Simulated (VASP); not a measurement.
Computed with PBE GGA, VASP's PBE PAW potentials (set 64) (plane waves; VASP).

The input files of a VASP run:

INCAR:
```
! general
SYSTEM   =  GdN
PREC     =  Accurate
ENCUT    =  520   ! plane-wave cut-off (eV)
LREAL    =  .FALSE.
LASPH    =  .TRUE.   ! aspherical one-centre terms

! electronic loop
EDIFF    =  1E-6   ! SCF stop (eV)
NELM     =  100
ALGO     =  Normal   ! blocked Davidson
LMAXMIX  =  6   ! l cut-off of mixed one-centre charges

! smearing
ISMEAR   =  0   ! Gaussian
SIGMA    =  0.05   ! width (eV)

! functional
GGA      =  PE   ! PBE

! ions
ISIF     =  2   ! forces and stress, cell fixed

! output
LWAVE    =  .FALSE.
LCHARG   =  .FALSE.
```

File POSCAR:
```
GdN
1
    0.0000000000     2.4900000000     2.4900000000
    2.4900000000     0.0000000000     2.4900000000
    2.4900000000     2.4900000000     0.0000000000
Gd N
1 1
Direct
  0.0000000000   0.0000000000   0.0000000000
  0.5000000000   0.5000000000   0.5000000000
```

**KPOINTS**
```
Automatic
0
G
7 7 7
```

POTCAR, in this order: Gd_3 N (PBE.64 set). Program: vasp_std.

The run wrote:

OSZICAR:
```
       N       E                     dE             d eps       ncg     rms          rms(c)
DAV:   1     0.464507926035E+02    0.46451E+02   -0.70282E+03   440   0.120E+03
DAV:   2    -0.153580138193E+02   -0.61809E+02   -0.58533E+02   584   0.240E+02
DAV:   3    -0.184472255016E+02   -0.30892E+01   -0.30629E+01   593   0.443E+01
DAV:   4    -0.184860212686E+02   -0.38796E-01   -0.38773E-01   555   0.484E+00
DAV:   5    -0.184865912382E+02   -0.56997E-03   -0.56986E-03   580   0.482E-01    0.268E+01
DAV:   6    -0.163632558797E+02    0.21233E+01   -0.19214E+01   503   0.265E+01    0.248E+01
DAV:   7    -0.161617804495E+02    0.20148E+00   -0.14383E+00   500   0.795E+00    0.170E+01
DAV:   8    -0.161624106931E+02   -0.63024E-03   -0.11285E-01   485   0.367E+00    0.582E+00
DAV:   9    -0.161587868919E+02    0.36238E-02   -0.81748E-03   524   0.876E-01    0.520E-01
DAV:  10    -0.161590284853E+02   -0.24159E-03   -0.46202E-04   582   0.202E-01    0.288E-01
DAV:  11    -0.161590216585E+02    0.68268E-05   -0.47281E-05   534   0.604E-02    0.141E-02
DAV:  12    -0.161590220704E+02   -0.41187E-06   -0.57880E-06   554   0.232E-02
   1 F= -.16159022E+02 E0= -.16158817E+02  d E =-.410122E-03
```

OUTCAR:
```
------------------------ aborting loop because EDIFF is reached ----------------------------------------
  FORCE on cell =-STRESS in cart. coord.  units (eV):
  Direction    XX          YY          ZZ          XY          YZ          ZX
  --------------------------------------------------------------------------------------
  Total        0.0341098      0.0341098      0.0341098     -0.0000000     -0.0000000      0.0000000
  in kB        1.7699535      1.7699535      1.7699535     -0.0000000     -0.0000000      0.0000000
  external PRESSURE =       1.7699535 kB  Pullay stress =       0.0000000 kB
  volume of cell :       30.88
      direct lattice vectors                 reciprocal lattice vectors
     0.000000000  2.490000000  2.490000000    -0.200803213  0.200803213  0.200803213
     2.490000000  0.000000000  2.490000000     0.200803213 -0.200803213  0.200803213
     2.490000000  2.490000000  0.000000000     0.200803213  0.200803213 -0.200803213
 POSITION                                       TOTAL-FORCE (eV/Angst)
 -----------------------------------------------------------------------------------
      0.00000      0.00000      0.00000        -0.000000      0.000000      0.000000
      2.49000      2.49000      2.49000         0.000000     -0.000000     -0.000000
 -----------------------------------------------------------------------------------
    total drift:                                0.000000      0.000000      0.000000
  FREE ENERGIE OF THE ION-ELECTRON SYSTEM (eV)
  ---------------------------------------------------
  free  energy   TOTEN  =       -16.1590220704 eV

  energy  without entropy=      -16.1586119483  energy(sigma->0) =      -16.15881701
```
(Selected blocks of OUTCAR.)

File OUTCAR:
```
 val. band max:        3.9892285091   @ k =   0.0000   0.0000   0.0000

 cond. band min:       4.0608577320   @ k =   0.4286   0.4286   0.0000


 Fermi energy:         4.0170683637

 k-point     1 :       0.0000    0.0000    0.0000
  band No.  band energies     occupation
      1     -15.8095      2.00000
      2     -15.8095      2.00000
      3     -15.8095      2.00000
      4      -8.8644      2.00000
      5       3.9892      1.56898
      6       3.9892      1.56898
      7       3.9892      1.56897
      8       6.9742      0.00000
      9       6.9742      0.00000
     10       6.9742      0.00000
     11       7.6719      0.00000

 k-point     2 :       0.1429    0.0000    0.0000
  band No.  band energies     occupation
      1     -16.0898      2.00000
      2     -15.8281      2.00000
      3     -15.8281      2.00000
      4      -8.4887      2.00000
      5       2.8424      2.00000
      6       3.3435      2.00000
      7       3.3435      2.00000
      8       7.1178      0.00000
      9       7.4798      0.00000
     10       7.4798      0.00000
     11       8.8160      0.00000

 k-point     3 :       0.2857    0.0000    0.0000
  band No.  band energies     occupation
      1     -16.6420      2.00000
      2     -15.8693      2.00000
      3     -15.8693      2.00000
      4      -7.6987      2.00000
      5       1.1495      2.00000
      6       2.3459      2.00000
      7       2.3459      2.00000
      8       7.7717      0.00000
      9       8.7549      0.00000
     10       8.7549      0.00000
     11      10.6237      0.00000

 k-point     4 :       0.4286    0.0000    0.0000
  band No.  band energies     occupation
      1     -17.0297      2.00000
      2     -15.9019      2.00000
      3     -15.9019      2.00000
      4      -7.0828      2.00000
      5       0.0710      2.00000
      6       1.7501      2.00000
      7       1.7501      2.00000
      8       9.0949      0.00000
      9      10.1534      0.00000
...
```

The 4f electrons are frozen in the core of the lanthanide potential, so 4f levels, which can set the real gap, and their magnetism are missing.

The compound is GdN in the rock salt structure. The cell was not relaxed at this level, and the run is not spin-polarised. The 7 7 7 mesh misses the X point (0.5, 0.5, 0), towards which the conduction band falls, so the small gap between the printed band edges holds only for the mesh points, and the bands may in fact overlap.
